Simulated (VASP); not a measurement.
Given:

```
CELL_PARAMETERS angstrom
      5.39682     0.00000     0.00000
      0.00000     5.39682     0.00000
      0.00000     0.00000     5.39682
ATOMIC_POSITIONS crystal
  Fe 0.00278 0.49347 0.50324
  Fe 0.50661 0.50458 0.99191
  Fe 0.49555 0.00220 0.50413
  Fe 0.00360 0.00277 0.01100
  S  0.38281 0.11873 0.89566
  S  0.61692 0.87915 0.10681
  S  0.12227 0.89215 0.37457
  S  0.87687 0.11103 0.62132
  S  0.88601 0.38009 0.10824
  S  0.10486 0.61701 0.88324
  S  0.60990 0.60796 0.62346
  S  0.39182 0.39083 0.37642
```

Calculation: revPBE GGA, VASP's PBE PAW potentials (set 64) (plane waves; VASP 6.6.1). Numerical set-up: 300 eV cut-off, 3×3×3 Γ-centred mesh shifted by (0.5, 0.5, 0.5), Fermi-Dirac smearing of 0.020 eV, potentials Fe S.

At this cut-off the stress carries a Pulay error, which pulls relaxed volumes low.

Q: Estimate the energy per atom (σ→0), pressure.

A: 
* **energy per atom (σ→0)**: -5.580 eV/atom
* **pressure**: 39.1 kbar

Total energies compare only between runs with the same potentials, cut-off and functional.

The structure comes from a computed database's FeS2 entry; how it stands against other phases isn't given here. The cell was not relaxed at this level, atoms are displaced from their ideal sites. The run is not spin-polarised, so no magnetic state was tried.
